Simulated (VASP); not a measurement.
# LaSi (Pm-3m) in VASP: notebook

One crystal, LaSi, is run at these levels: PBEsol; tasks: single point.

Program: VASP 6.6.1. These are calculated values, not measurements. Logs are shortened: lines on timing, memory, paths and dates and some standing lists are left out, and cuts for length are marked.

### 1 The structure

It takes space group Pm-3m (No. 221, cubic). Conventional cell: a = 3.659 Å, b = 3.659 Å, c = 3.659 Å, α = 90.00°, β = 90.00°, γ = 90.00°. La (site symmetry m-3m) has 8 Si at 3.17 Å as nearest neighbours. Si (site symmetry m-3m) is surrounded by 8 La at 3.17 Å.

The cell comes from a database or a generator and needn't be the stable form of this composition.

### 2 Single point, PBEsol

File INCAR:

```
SYSTEM = LaSi
ALGO     = Normal         ! electronic algorithm
EDIFF    = 1E-6           ! SCF threshold, eV
ENCUT    = 520            ! plane-wave cutoff, eV
GGA      = PS             ! functional
ISIF     = 2              ! what is computed and relaxed
ISMEAR   = 0              ! smearing method
LASPH    = .TRUE.         ! aspherical terms in the spheres
LCHARG   = .FALSE.        ! write CHGCAR
LREAL    = .FALSE.        ! projectors in reciprocal space
LWAVE    = .FALSE.        ! write WAVECAR
NBANDS   = 14             ! bands
NELM     = 100            ! most SCF steps
PREC     = Accurate       ! precision mode
SIGMA    = 0.05           ! smearing width, eV
```

File KPOINTS:

```
k-points
0
G
  8 8 8
  0 0 0
```

File POSCAR:

```
LaSi
1.0
    3.6593057100      0.0000000000      0.0000000000
    0.0000000000      3.6593057100      0.0000000000
    0.0000000000      0.0000000000      3.6593057100
La Si
1 1
Direct
    0.0000000000      0.0000000000      0.0000000000
    0.5000000000      0.5000000000      0.5000000000
```

Potentials or basis: VASP PAW PBE potentials, release 64 (La, Si).

Started as:

```sh
$ cat potpaw_PBE.64/La/POTCAR potpaw_PBE.64/Si/POTCAR > POTCAR
$ mpirun -np 1 vasp_std > vasp.out
```

OUTCAR:

```text
SYSTEM = LaSi
   EDIFF = 1E-6
   ENCUT = 520
   GGA = PS
   ISIF = 2
   ISMEAR = 0
   LASPH = .TRUE.
   LREAL = .FALSE.
   NELM = 100
   PREC = Accurate

 ion  position               nearest neighbor table
   1  0.000  0.000  0.000-   2 3.17   2 3.17   2 3.17   2 3.17   2 3.17   2 3.17   2 3.17   2 3.17

   2  0.500  0.500  0.500-   1 3.17   1 3.17   1 3.17   1 3.17   1 3.17   1 3.17   1 3.17   1 3.17

  LATTYP: Found a simple cubic cell.
 ALAT       =     3.6593057100

  Lattice vectors:

 A1 = (   3.6593057100,   0.0000000000,   0.0000000000)
 A2 = (   0.0000000000,   3.6593057100,   0.0000000000)
 A3 = (   0.0000000000,   0.0000000000,   3.6593057100)

Analysis of symmetry for initial positions (statically):
=====================================================================
 Subroutine PRICEL returns:
 Original cell was already a primitive cell.

 Routine SETGRP: Setting up the symmetry group for a
 simple cubic supercell.

 Subroutine GETGRP returns: Found 48 space group operations
 (whereof 48 operations were pure point group operations)
 out of a pool of 48 trial point group operations.

The static configuration has the point symmetry O_h .

Analysis of symmetry for dynamics (positions and initial velocities):
=====================================================================
 Subroutine PRICEL returns:
 Original cell was already a primitive cell.

 Routine SETGRP: Setting up the symmetry group for a
 simple cubic supercell.

 Subroutine GETGRP returns: Found 48 space group operations
 (whereof 48 operations were pure point group operations)
 out of a pool of 48 trial point group operations.

The dynamic configuration has the point symmetry O_h .

 Subroutine INISYM returns: Found 48 space group operations
 (whereof 48 operations are pure point group operations),
 and found     1 'primitive' translations

----------------------------------------------------------------------------------------

                                     Primitive cell

  volume of cell :      49.0000

  direct lattice vectors                    reciprocal lattice vectors
     3.659305710  0.000000000  0.000000000     0.273275883  0.000000000  0.000000000
     0.000000000  3.659305710  0.000000000     0.000000000  0.273275883  0.000000000
     0.000000000  0.000000000  3.659305710     0.000000000  0.000000000  0.273275883

[... 92 lines left out ...]
   TEBEG  =    0.0;   TEEND  =   0.0 temperature during run
   PSTRESS=    0.0 pullay stress
   NELECT =      15.0000    total number of electrons
   NUPDOWN=      -1.0000    fix difference up-down
   EMIN   =  10.00;   EMAX   =-10.00  energy-range for DOS
   EFERMI =   0.00;   METHOD = LEGACY
   ISMEAR =     0;   SIGMA  =   0.05  broadening in eV -4-tet -1-fermi 0-gaus
   EFERMI_NEDOS =   21; number of points for ismear=-14 and -15
   IALGO  =     38    algorithm
   IMIX   =      4    mixing-type and parameters
     AMIX     =   0.40;   BMIX     =  1.00
     AMIX_MAG =   1.60;   BMIX_MAG =  1.00
  volume/ion in A,a.u.               =      24.50       165.33
  Fermi-wavevector in a.u.,A,eV,Ry     =   1.103333  2.084997 16.562963  1.217343
  Thomas-Fermi vector in A             =   2.239789
   LORBIT       =      0    0 simple, 1 ext, 2 COOP (PROOUT), +10 PAW based schemes
   GGA     = PS    functional components
   LHFCALC =     F    Hartree Fock is set to
   AEXX    =    0.0000 exact exchange contribution
   IVDW    =     0    specifies the selected vdW correction
   LEPSILON=     F    determine dielectric tensor
   LRPA    =     F    only Hartree local field effects (RPA)
 non-spin polarized calculation
 Gauss-broadening in eV      SIGMA  =   0.05
  energy-cutoff  :      520.00
  volume of cell :       49.00
 maximum number of plane-waves:      1357
 NGX is ok and might be reduce to    28
   NGX = 13   NGY = 13   NGZ = 13

 number of electron      15.0000001 magnetization

 Free energy of the ion-electron system (eV)
  ---------------------------------------------------
  ext. energy  EPLUGINS =         0.00000000
  ---------------------------------------------------
  free energy    TOTEN  =       -12.01223297 eV

  energy without entropy =      -12.01020060  energy(sigma->0) =      -12.01121679

 E-fermi :   8.7323     XC(G=0): -10.4055

 val. band max:        8.6755119825   @ k =   0.3750   0.3750   0.1250
 cond. band min:       8.7584540184   @ k =   0.5000   0.2500   0.2500
 fundamental gap:      0.0829420360
 Fermi energy:         8.7323065172

 k-point     1 :       0.0000    0.0000    0.0000
  band No.  band energies     occupation
      1     -23.8848      2.00000
      2      -7.2199      2.00000
      3      -7.2199      2.00000
      4      -7.2199      2.00000
      5       0.0852      2.00000
      6       7.5120      2.00000
      7       7.5120      2.00000
      8       9.6575      0.00000
      9       9.6575      0.00000
     10       9.6575      0.00000
     11      10.9601      0.00000
     12      10.9601      0.00000
     13      10.9601      0.00000
     14      11.2753      0.00000
[... 377 lines left out ...]
      1     -23.6984      2.00000
      2      -8.1074      2.00000
      3      -7.9374      2.00000
      4      -7.1590      2.00000
      5       1.6734      2.00000
      6       6.5578      2.00000
      7       6.7807      2.00000
      8       9.0751      0.00000
      9       9.1402      0.00000
     10      10.7777      0.00000
     11      10.9129      0.00000
     12      11.0675      0.00000
     13      11.1091      0.00000
     14      11.3688      0.00000

 [... further k-points ...]

------------------------ aborting loop because EDIFF is reached ----------------------------------------

  FORCE on cell =-STRESS in cart. coord.  units (eV):
  Direction    XX          YY          ZZ          XY          YZ          ZX
  --------------------------------------------------------------------------------------
  -------------------------------------------------------------------------------------
  Total        0.0084402      0.0084402      0.0084402      0.0000000      0.0000000     -0.0000000
  in kB        0.2759735      0.2759735      0.2759735      0.0000000      0.0000000     -0.0000000
  external PRESSURE =       0.2759735 kB  Pullay stress =       0.0000000 kB

 VOLUME and BASIS-vectors are now :
 -----------------------------------------------------------------------------
  energy-cutoff  :      520.00
  volume of cell :       49.00
      direct lattice vectors                 reciprocal lattice vectors
     3.659305710  0.000000000  0.000000000     0.273275883  0.000000000  0.000000000
     0.000000000  3.659305710  0.000000000     0.000000000  0.273275883  0.000000000
     0.000000000  0.000000000  3.659305710     0.000000000  0.000000000  0.273275883

 POSITION                                       TOTAL-FORCE (eV/Angst)
 -----------------------------------------------------------------------------------
      0.00000      0.00000      0.00000         0.000000      0.000000      0.000000
      1.82965      1.82965      1.82965         0.000000      0.000000      0.000000
 -----------------------------------------------------------------------------------
    total drift:                               -0.000000      0.000000     -0.000000

  FREE ENERGIE OF THE ION-ELECTRON SYSTEM (eV)
  ---------------------------------------------------
  free  energy   TOTEN  =       -12.0122329672 eV

  energy  without entropy=      -12.0102006044  energy(sigma->0) =      -12.01121679
```

stdout:

```text
POSCAR found type information on POSCAR LaSi
 POSCAR found :  2 types and       2 ions
 scaLAPACK will be used
 -----------------------------------------------------------------------------
|                                                                             |
|                                                                             |
|     You enforced a specific xc type in the INCAR file but a different       |
|     I HOPE YOU KNOW WHAT YOU ARE DOING!                                     |
|                                                                             |
 -----------------------------------------------------------------------------

 LDA part: xc-table for (Slater+PW92), standard interpolation
 POSCAR, INCAR and KPOINTS ok, starting setup
 FFT: planning ... GRIDC
 FFT: planning ... GRID_SOFT
 FFT: planning ... GRID
 WAVECAR not read
 entering main loop
```

Run time: 54 s. Hardware: 1 thread of Intel Xeon Platinum 8375C at 2.90GHz (Ice Lake), shared host; peak memory 0.18 GiB.

Results:

| Item | Value |
| --- | --- |
| Free energy | -12.0122 eV |
| Pressure | 0.0 GPa |
| Band gap on the k mesh | none (metal or under the smearing width) |

Caveat: the PAW data sets were made with another functional, which shifts forces and pressure a little.

### 3 Single point, PBEsol

File INCAR:

```
PREC = Accurate ; ENCUT = 520
EDIFF = 1E-7 ; ISMEAR = 0
SIGMA = 0.05 ; LREAL = F
LASPH = T ; NELM = 100
ALGO = Normal ; ISIF = 2
LWAVE = F ; LCHARG = F
GGA = PS ; NBANDS = 14
```

File KPOINTS:

```
regular mesh
0
Gamma
  8 8 8
```

POSCAR is that of step 2.

Potentials or basis: VASP PAW PBE potentials, release 64 (La, Si).

Started as:

```sh
$ cat potpaw_PBE.64/La/POTCAR potpaw_PBE.64/Si/POTCAR > POTCAR
$ mpirun -np 1 vasp_std > vasp.out
```

It took 39 s on 1 thread of Intel Xeon Platinum 8375C at 2.90GHz (Ice Lake), shared host; peak memory 0.18 GiB.

Results (log left out):

```yaml
Free_energy: -12.0122 eV
Pressure: 0.0 GPa
Band_gap_on_the_k_mesh: none (metal or under the smearing width)
```

Levels at points of the mesh, in eV from the Fermi level:
```tsv
k point	band 4	band 5	band 6	band 7	band 8	band 9	band 10	band 11	band 12	band 13
(0.00, 0.00, 0.00)	-15.95	-8.65	-1.22	-1.22	0.93	0.93	0.93	2.23	2.23	2.23
(0.50, 0.00, 0.00)	-15.83	-6.43	-4.01	-0.39	-0.39	-0.08	1.44	2.09	2.21	2.21
(0.50, 0.50, 0.00)	-15.73	-7.32	-1.32	-1.32	-0.36	1.04	1.90	1.90	2.18	2.18
(0.50, 0.50, 0.50)	-16.64	-5.52	-3.78	-3.78	-3.78	2.27	2.27	2.27	2.60	2.60
```

Caveat: the PAW data sets were made with another functional, which shifts forces and pressure a little. Spin-orbit coupling is left out, which matters for the levels of La.

### 4 Single point, PBEsol

This run uses another cell than the first one, of 25.48 Å³/atom, 1.040 times its volume.

File INCAR:

```
  PREC = Accurate
  ENCUT = 520
  EDIFF = 1E-6
  ISMEAR = 0
  SIGMA = 0.05
  LREAL = False
  LASPH = True
  NELM = 60
  ALGO = Fast
  ISIF = 2
  LWAVE = False
  LCHARG = False
  GGA = PS
  NBANDS = 14
```

KPOINTS is that of step 3.

File POSCAR:

```
LaSi
1.0
    3.7074599915      0.0000000000      0.0000000000
    0.0000000000      3.7074599915      0.0000000000
    0.0000000000      0.0000000000      3.7074599915
La Si
1 1
Direct
    0.0000000000      0.0000000000      0.0000000000
    0.5000000000      0.5000000000      0.5000000000
```

Started as:

```sh
$ cat potpaw_PBE.64/La/POTCAR potpaw_PBE.64/Si/POTCAR > POTCAR
$ mpirun -np 1 vasp_std > vasp.out
```

Run time: 49 s. Hardware: 1 thread of Intel Xeon Platinum 8375C at 2.90GHz (Ice Lake), shared host; peak memory 0.18 GiB.

Results (log left out):

```yaml
Free_energy: -11.9972 eV
Pressure: -2.4 GPa
Band_gap_on_the_k_mesh: none (metal or under the smearing width)
```

Levels at points of the mesh, in eV from the Fermi level:
| k point | band 4 | band 5 | band 6 | band 7 | band 8 | band 9 | band 10 | band 11 | band 12 | band 13 |
| --- | --- | --- | --- | --- | --- | --- | --- | --- | --- | --- |
| (0.00, 0.00, 0.00) | -16.04 | -8.52 | -1.10 | -1.10 | 0.88 | 0.88 | 0.88 | 2.14 | 2.14 | 2.14 |
| (0.50, 0.00, 0.00) | -15.94 | -6.46 | -3.90 | -0.34 | -0.34 | -0.03 | 1.44 | 2.00 | 2.12 | 2.12 |
| (0.50, 0.50, 0.00) | -15.85 | -7.19 | -1.33 | -1.33 | -0.33 | 1.02 | 1.90 | 1.90 | 2.08 | 2.08 |
| (0.50, 0.50, 0.50) | -16.66 | -5.51 | -3.60 | -3.60 | -3.60 | 2.17 | 2.17 | 2.17 | 2.47 | 2.47 |

Caveat: the PAW data sets were made with another functional, which shifts forces and pressure a little.
